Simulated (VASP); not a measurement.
A 63-atom supercell of MgO (rock salt) holds Mg vacancy in charge state -2. It is relaxed twice, with the total moment held at 0 and at 2 μB. Method: PBE GGA, VASP's PBE PAW potentials (set 64) (plane waves; VASP). Settings: PREC = Normal, LREAL = Auto, ISYM = 0, NELECT = 256.0, EDIFF = 1E-5, 400 eV cut-off, 1×1×1 Γ-centred mesh, Gaussian smearing of 0.050 eV, potentials Mg O.

The cell is charged, with a uniform compensating background. The supercell is sampled at Γ alone, which is coarse: total energies, pressure and levels can be off, energies of defects by several tenths of an eV.

Problem. Which spin state lies lower, and by how much?

Solution. The state with 0 μB lies lower, by 4.40 eV.

The cell is a supercell with a defect, built from MgO (rock salt).
